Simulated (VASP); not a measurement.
```
RhB
1.0
    3.37707     0.00000     0.00000
   -1.68853     2.92463     0.00000
    0.00000     0.00000     4.09568
B Rh
2 2
Cartesian
  0.00000   0.00000   0.00000
  0.00000   0.00000   2.04784
  1.68854   0.97488   3.07176
  0.00000   1.94975   1.02392
```

The base run (VASP): PBE GGA, plane waves, VASP's PBE PAW potentials (set 64). Settings: 520 eV cut-off, 9×9×7 Γ-centred mesh, first-order Methfessel-Paxton smearing of 0.10 eV, potentials B Rh_pv.

One setting is varied; ΔE counts from the base run. The base run took about 30 core-seconds. Costs are core time on shared hosts, one run each; read them as rough ratios.

| setting | cost over the base run | electronic steps | ΔE (meV/atom) |
|---|---|---|---|
| base run | reference | 13 | 0.0 |
| AMIX = 1.0, BMIX = 0.0001, IMIX = 4 | within a factor of 2 | 14 | 0.0 |
| AMIX = 0.6, BMIX = 3.0, IMIX = 4 | within a factor of 2 | 13 | 0.0 |
| AMIX = 0.1, BMIX = 1.0, IMIX = 4 | within a factor of 2 | 17 | 0.0 |
| AMIX = 0.05, BMIX = 0.0001, IMIX = 1 | about 7 times | 84 | 0.0 |

Left out are runs that failed, have no time on record or changed the cell.

The structure comes from a computed database's BRh entry (P6_3/mmc); how it stands against other phases isn't given here. The cell was not relaxed at this level.
